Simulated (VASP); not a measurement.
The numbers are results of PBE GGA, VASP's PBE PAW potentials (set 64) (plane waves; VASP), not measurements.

VASP input:

**INCAR**
```
LMAXMIX = 6
ALGO = Normal   ! blocked Davidson
NELM = 100   ! most electronic steps
PREC = Accurate
SYSTEM = HfS2
GGA = PE
LWAVE = .FALSE.
LASPH = .TRUE.   ! aspherical one-centre terms
LREAL = .FALSE.   ! projection in real space or not
ENCUT = 300   ! plane-wave cut-off (eV)
ISIF = 2   ! forces and stress, cell fixed
LCHARG = .FALSE.
EDIFF = 1E-6   ! SCF stop (eV)
ISMEAR = -1   ! Fermi-Dirac
SIGMA = 0.01
```

### KPOINTS
```
Automatic
0
gamma
8 8 5
```

POSCAR:
```
HfS2
1
    1.8222600000    -3.1562470000     0.0000000000
    1.8222600000     3.1562470000     0.0000000000
    0.0000000000     0.0000000000     5.8734000000
Hf S
1 2
Direct
  0.0000000000   0.0000000000   0.0000000000
  0.3333330000   0.6666670000   0.2500000000
  0.6666670000   0.3333330000   0.7500000000
```

POTCAR, in this order: Hf_pv S (PBE.64 set). Program: vasp_std.

The run wrote:

### OUTCAR
```
 ion  position               nearest neighbor table
   1  0.000  0.000  0.000-   2 2.57   3 2.57   3 2.57   2 2.57   3 2.57   2 2.57
   2  0.333  0.667  0.250-   1 2.57   1 2.57   1 2.57
   3  0.667  0.333  0.750-   1 2.57   1 2.57   1 2.57
  LATTYP: Found a hexagonal cell.
 ALAT       =     3.6445200826
 C/A-ratio  =     1.6115702114
 Subroutine PRICEL returns:
 Original cell was already a primitive cell.
 Subroutine GETGRP returns: Found 12 space group operations
The static configuration has the point symmetry D_3d.
The dynamic configuration has the point symmetry D_3d.
 Subroutine INISYM returns: Found 12 space group operations
 Subroutine IBZKPT returns following result:
 Found     40 irreducible k-points:

 Following reciprocal coordinates:
            Coordinates               Weight
  0.000000  0.000000  0.000000      1.000000
  0.125000 -0.000000  0.000000      6.000000
  0.250000 -0.000000  0.000000      6.000000
  0.375000 -0.000000  0.000000      6.000000
  0.500000 -0.000000  0.000000      3.000000
  0.125000  0.125000  0.000000      6.000000
  0.250000  0.125000  0.000000     12.000000
...
```

File OSZICAR:
```
       N       E                     dE             d eps       ncg     rms          rms(c)
DAV:   1     0.642232503383E+02    0.64223E+02   -0.85171E+03  1280   0.845E+02
DAV:   2    -0.211827022400E+02   -0.85406E+02   -0.83703E+02  1557   0.202E+02
DAV:   3    -0.246978440397E+02   -0.35151E+01   -0.35102E+01  1683   0.407E+01
DAV:   4    -0.247374262572E+02   -0.39582E-01   -0.39572E-01  1673   0.491E+00
DAV:   5    -0.247382606697E+02   -0.83441E-03   -0.83429E-03  1713   0.622E-01    0.472E+01
DAV:   6    -0.229714960698E+02    0.17668E+01   -0.61646E+00  1438   0.121E+01    0.361E+01
DAV:   7    -0.229107340086E+02    0.60762E-01   -0.15495E+00  1648   0.790E+00    0.426E+00
DAV:   8    -0.228739570808E+02    0.36777E-01   -0.18774E-01  1529   0.279E+00    0.164E+00
DAV:   9    -0.228699371450E+02    0.40199E-02   -0.28882E-02  1648   0.107E+00    0.687E-01
DAV:  10    -0.228700596648E+02   -0.12252E-03   -0.28781E-03  1620   0.321E-01    0.273E-01
DAV:  11    -0.228701428283E+02   -0.83163E-04   -0.31536E-04  1732   0.117E-01    0.346E-01
DAV:  12    -0.228701124890E+02    0.30339E-04   -0.12266E-04  1585   0.609E-02    0.336E-02
DAV:  13    -0.228701150200E+02   -0.25310E-05   -0.71716E-06  1592   0.194E-02    0.979E-03
DAV:  14    -0.228701151296E+02   -0.10959E-06   -0.52873E-07  1265   0.523E-03
   1 F= -.22870115E+02 E0= -.22870115E+02  d E =-.274074E-11
```

### OUTCAR
```
------------------------ aborting loop because EDIFF is reached ----------------------------------------
  FORCE on cell =-STRESS in cart. coord.  units (eV):
  Direction    XX          YY          ZZ          XY          YZ          ZX
  --------------------------------------------------------------------------------------
  Total       -0.5574875     -0.5574875     -0.3737607      0.0000000      0.0000000      0.0000000
  in kB      -13.2204070    -13.2204078     -8.8634602      0.0000000      0.0000000      0.0000000
  external PRESSURE =     -11.7680917 kB  Pullay stress =       0.0000000 kB
  volume of cell :       67.56
      direct lattice vectors                 reciprocal lattice vectors
     1.822260000 -3.156247000  0.000000000     0.274384555 -0.158415992  0.000000000
     1.822260000  3.156247000  0.000000000     0.274384555  0.158415992  0.000000000
     0.000000000  0.000000000  5.873400000     0.000000000  0.000000000  0.170259134
  FREE ENERGIE OF THE ION-ELECTRON SYSTEM (eV)
  ---------------------------------------------------
  free  energy   TOTEN  =       -22.8701151296 eV

  energy  without entropy=      -22.8701151296  energy(sigma->0) =      -22.87011513
```
(Selected blocks of OUTCAR.)

At this cut-off the stress carries a Pulay error, which pulls relaxed volumes low.

The structure is a typed HfS2 crystal (P-3m1). The cell was not relaxed at this level.
